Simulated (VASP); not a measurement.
# RbSi (P4/mmm) in VASP: single point with PBE

Aim: the single point of RbSi with PBE.

Everything below comes from runs of VASP 6.6.1. Logs are shortened: lines on timing, memory, paths and dates and some standing lists are left out, and cuts for length are marked.

### Step 1. The cell of the first run

It takes space group P4/mmm (No. 123, tetragonal). The conventional cell has a = 3.787 Å, b = 3.787 Å, c = 4.021 Å, α = 90.00°, β = 90.00°, γ = 90.00°. Rb (site symmetry 4/mmm) has 8 Si at 3.35 Å and 6 Rb at 3.79 to 4.02 Å within 4.4 Å. Within 4.4 Å of Si (site symmetry 4/mmm) lie 8 Rb at 3.35 Å and 6 Si at 3.79 to 4.02 Å.

The cell was generated, and may not be a known phase.

### Step 2. Single point, PBE

The input, INCAR:

```
SYSTEM = RbSi
  PREC = Accurate
  ENCUT = 500
  EDIFF = 1E-6
  ISMEAR = 0
  SIGMA = 0.1
  LREAL = .False.
  LASPH = .True.
  NELM = 120
  ALGO = Normal
  ISIF = 2
  LWAVE = .False.
  LCHARG = .False.
  GGA = PE
  NBANDS = 14
  GGA_COMPAT = .False.
```

The input, KPOINTS:

```
Automatic mesh
0
Gamma
  4 4 4
  0 0 0
```

The input, POSCAR:

```
RbSi
1.0
    3.7867219500      0.0000000000      0.0000000000
    0.0000000000      3.7867219500      0.0000000000
    0.0000000000      0.0000000000      4.0208194700
Rb Si
1 1
Direct
    0.5000000000      0.5000000000      0.5000000000
    0.0000000000      0.0000000000      0.0000000000
```

Potentials or basis: VASP PAW PBE potentials, release 64 (Rb_sv, Si).

On the command line:

```sh
$ cat potpaw_PBE.64/Rb_sv/POTCAR potpaw_PBE.64/Si/POTCAR > POTCAR
$ mpirun -np 1 vasp_std > vasp.out
```

OUTCAR:

```text
SYSTEM = RbSi
   PREC = Accurate
   ENCUT = 500
   EDIFF = 1E-6
   ISMEAR = 0
   LREAL = .False.
   LASPH = .True.
   NELM = 120
   ISIF = 2
   GGA = PE

 ion  position               nearest neighbor table
   1  0.500  0.500  0.500-   2 3.35   2 3.35   2 3.35   2 3.35   2 3.35   2 3.35   2 3.35   2 3.35

   2  0.000  0.000  0.000-   1 3.35   1 3.35   1 3.35   1 3.35   1 3.35   1 3.35   1 3.35   1 3.35

  LATTYP: Found a simple tetragonal cell.
 ALAT       =     3.7867219500
 C/A-ratio  =     1.0618206256

  Lattice vectors:

 A1 = (   3.7867219500,   0.0000000000,   0.0000000000)
 A2 = (   0.0000000000,   3.7867219500,   0.0000000000)
 A3 = (   0.0000000000,   0.0000000000,   4.0208194700)

Analysis of symmetry for initial positions (statically):
=====================================================================
 Subroutine PRICEL returns:
 Original cell was already a primitive cell.

 Routine SETGRP: Setting up the symmetry group for a
 simple tetragonal supercell.

 Subroutine GETGRP returns: Found 16 space group operations
 (whereof 16 operations were pure point group operations)
 out of a pool of 16 trial point group operations.

The static configuration has the point symmetry D_4h.

Analysis of symmetry for dynamics (positions and initial velocities):
=====================================================================
 Subroutine PRICEL returns:
 Original cell was already a primitive cell.

 Routine SETGRP: Setting up the symmetry group for a
 simple tetragonal supercell.

 Subroutine GETGRP returns: Found 16 space group operations
 (whereof 16 operations were pure point group operations)
 out of a pool of 16 trial point group operations.

The dynamic configuration has the point symmetry D_4h.

 Subroutine INISYM returns: Found 16 space group operations
 (whereof 16 operations are pure point group operations),
 and found     1 'primitive' translations

----------------------------------------------------------------------------------------

                                     Primitive cell

  volume of cell :      57.6556

  direct lattice vectors                    reciprocal lattice vectors
     3.786721950  0.000000000  0.000000000     0.264080652  0.000000000  0.000000000
     0.000000000  3.786721950  0.000000000     0.000000000  0.264080652  0.000000000
     0.000000000  0.000000000  4.020819470     0.000000000  0.000000000  0.248705521

[... 84 lines left out ...]
   POTIM  = 0.5000    time-step for ionic-motion
   TEBEG  =    0.0;   TEEND  =   0.0 temperature during run
   PSTRESS=    0.0 pullay stress
   NELECT =      13.0000    total number of electrons
   NUPDOWN=      -1.0000    fix difference up-down
   EMIN   =  10.00;   EMAX   =-10.00  energy-range for DOS
   EFERMI =   0.00;   METHOD = LEGACY
   ISMEAR =     0;   SIGMA  =   0.10  broadening in eV -4-tet -1-fermi 0-gaus
   EFERMI_NEDOS =   21; number of points for ismear=-14 and -15
   IALGO  =     38    algorithm
   IMIX   =      4    mixing-type and parameters
     AMIX     =   0.40;   BMIX     =  1.00
     AMIX_MAG =   1.60;   BMIX_MAG =  1.00
  volume/ion in A,a.u.               =      28.83       194.54
  Fermi-wavevector in a.u.,A,eV,Ry     =   0.996419  1.882960 13.508565  0.992851
  Thomas-Fermi vector in A             =   2.128506
   LORBIT       =      0    0 simple, 1 ext, 2 COOP (PROOUT), +10 PAW based schemes
   GGA     = PE    functional components
   LHFCALC =     F    Hartree Fock is set to
   AEXX    =    0.0000 exact exchange contribution
   IVDW    =     0    specifies the selected vdW correction
   LEPSILON=     F    determine dielectric tensor
   LRPA    =     F    only Hartree local field effects (RPA)
 non-spin polarized calculation
 Gauss-broadening in eV      SIGMA  =   0.10
  energy-cutoff  :      500.00
  volume of cell :       57.66
 maximum number of plane-waves:      1486
 NGX is ok and might be reduce to    28
   NGX = 13   NGY = 13   NGZ = 15

 number of electron      13.0000001 magnetization

 Free energy of the ion-electron system (eV)
  ---------------------------------------------------
  ext. energy  EPLUGINS =         0.00000000
  ---------------------------------------------------
  free energy    TOTEN  =        -4.34429508 eV

  energy without entropy =       -4.33533317  energy(sigma->0) =       -4.33981413

 E-fermi :   2.6585     XC(G=0):  -8.8049

 val. band max:        2.5028541675   @ k =   0.2500   0.2500   0.2500
 cond. band min:       2.6789730068   @ k =   0.5000   0.5000   0.2500
 fundamental gap:      0.1761188393
 Fermi energy:         2.6584535607

 k-point     1 :       0.0000    0.0000    0.0000
  band No.  band energies     occupation
      1     -24.0292      2.00000
      2      -8.0781      2.00000
      3      -7.9320      2.00000
      4      -7.9320      2.00000
      5      -4.9658      2.00000
      6       4.1511      0.00000
      7       4.7145      0.00000
      8       4.7145      0.00000
      9       5.2312      0.00000
     10       5.5594      0.00000
     11       8.7542      0.00000
     12      10.6287      0.00000
     13      10.6287      0.00000
     14      11.3091      0.00000
[... 275 lines left out ...]
      1     -23.8883      2.00000
      2      -8.4629      2.00000
      3      -8.4629      2.00000
      4      -8.3130      2.00000
      5      -2.6977      2.00000
      6       1.0974      2.00000
      7       1.0974      2.00000
      8       1.2983      2.00000
      9       8.6594      0.00000
     10       9.1931      0.00000
     11       9.1931      0.00000
     12      13.2038      0.00000
     13      13.4765      0.00000
     14      13.4853      0.00000

------------------------ aborting loop because EDIFF is reached ----------------------------------------

  FORCE on cell =-STRESS in cart. coord.  units (eV):
  Direction    XX          YY          ZZ          XY          YZ          ZX
  --------------------------------------------------------------------------------------
  -------------------------------------------------------------------------------------
  Total        1.1960289      1.1960289      1.2276499      0.0000000      0.0000000      0.0000000
  in kB       33.2361600     33.2361600     34.1148695      0.0000000      0.0000000      0.0000000
  external PRESSURE =      33.5290632 kB  Pullay stress =       0.0000000 kB

 VOLUME and BASIS-vectors are now :
 -----------------------------------------------------------------------------
  energy-cutoff  :      500.00
  volume of cell :       57.66
      direct lattice vectors                 reciprocal lattice vectors
     3.786721950  0.000000000  0.000000000     0.264080652  0.000000000  0.000000000
     0.000000000  3.786721950  0.000000000     0.000000000  0.264080652  0.000000000
     0.000000000  0.000000000  4.020819470     0.000000000  0.000000000  0.248705521

 POSITION                                       TOTAL-FORCE (eV/Angst)
 -----------------------------------------------------------------------------------
      1.89336      1.89336      2.01041         0.000000      0.000000      0.000000
      0.00000      0.00000      0.00000         0.000000      0.000000      0.000000
 -----------------------------------------------------------------------------------
    total drift:                                0.000000      0.000000      0.000000

  FREE ENERGIE OF THE ION-ELECTRON SYSTEM (eV)
  ---------------------------------------------------
  free  energy   TOTEN  =        -4.3442950832 eV

  energy  without entropy=       -4.3353331683  energy(sigma->0) =       -4.33981413
```

Wall time 12 s (1 thread of Intel Xeon 8259CL, shared host); peak memory 0.16 GiB.

What came out:

```yaml
Free_energy: -4.3443 eV
Pressure: 3.4 GPa
Band_gap_on_the_k_mesh: zero (an odd number of electrons rules out a gap without spin polarisation)
```

Stress tensor (GPa, compression positive):
```
3.32 0.00 0.00
0.00 3.32 0.00
0.00 0.00 3.41
```

Caveat: the k points lie up to 0.41 Å⁻¹ apart, too coarse for converged energies and pressures of a metal; an odd number of electrons without spin polarisation forces a metal; a magnetic or distorted state may lie lower.

The gap in the log of VASP goes by the Fermi energy; the results here count the filled bands.